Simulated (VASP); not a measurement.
OSZICAR of a VASP run on MoTe$_{2}$ (2H layered):

### OSZICAR
```
       N       E                     dE             d eps       ncg     rms          rms(c)
DAV:   1     0.441176738857E+03    0.44118E+03   -0.27508E+04  2208   0.152E+03
DAV:   2    -0.860645937854E+01   -0.44978E+03   -0.44080E+03  2385   0.380E+02
DAV:   3    -0.320979377782E+02   -0.23491E+02   -0.22955E+02  2518   0.744E+01
DAV:   4    -0.325990606584E+02   -0.50112E+00   -0.49916E+00  2394   0.110E+01
DAV:   5    -0.326099732386E+02   -0.10913E-01   -0.10906E-01  2447   0.169E+00    0.337E+01
DAV:   6    -0.316393992146E+02    0.97057E+00   -0.20615E+00  2222   0.810E+00    0.155E+01
DAV:   7    -0.314778837135E+02    0.16152E+00   -0.10580E+00  2271   0.586E+00    0.326E+00
DAV:   8    -0.314737974432E+02    0.40863E-02   -0.90047E-02  2442   0.156E+00    0.269E+00
DAV:   9    -0.314790366093E+02   -0.52392E-02   -0.50767E-02  2318   0.107E+00    0.181E+00
DAV:  10    -0.314720940025E+02    0.69426E-02   -0.69287E-02  2346   0.131E+00    0.107E+00
DAV:  11    -0.314706449123E+02    0.14491E-02   -0.10346E-02  2508   0.474E-01    0.493E-01
DAV:  12    -0.314706757637E+02   -0.30851E-04   -0.60936E-04  2480   0.109E-01    0.567E-01
DAV:  13    -0.314707118125E+02   -0.36049E-04   -0.25762E-05  2101   0.271E-02    0.734E-01
DAV:  14    -0.314706353354E+02    0.76477E-04   -0.29185E-04  2521   0.680E-02    0.696E-02
DAV:  15    -0.314706358789E+02   -0.54355E-06   -0.12317E-05  2099   0.171E-02    0.545E-02
DAV:  16    -0.314706367964E+02   -0.91747E-06   -0.92575E-07  1561   0.511E-03
   1 F= -.15547189E+01 E0= -.15548358E+01  d E =-.155472E+01
```

### Question
Which electronic solver shows in the log?

### Answer
It is blocked Davidson (ALGO = Normal, or the opening steps of other solvers). The INCAR had ALGO = Normal.

### Question
Can the final energy be trusted as converged?

### Answer
The run converged. It stopped with EDIFF = 1E-6, NELM = 100, NSW = 40 and EDIFFG = -0.02 after 1 ionic step (PBE GGA, plane waves, VASP's PBE PAW potentials (set 64)). The F on the last line is an enthalpy, as it includes the pressure–volume term; the energy itself is that of the last electronic step, -31.47 eV. PBE has no dispersion term, which matters most for the layer spacing at low pressure; here the external pressure pushes the layers together.

The compound is MoTe2 in the 2H layered structure. This run relaxes it under an external pressure of 45 GPa, starting from a cell already close to equilibrium at that pressure.
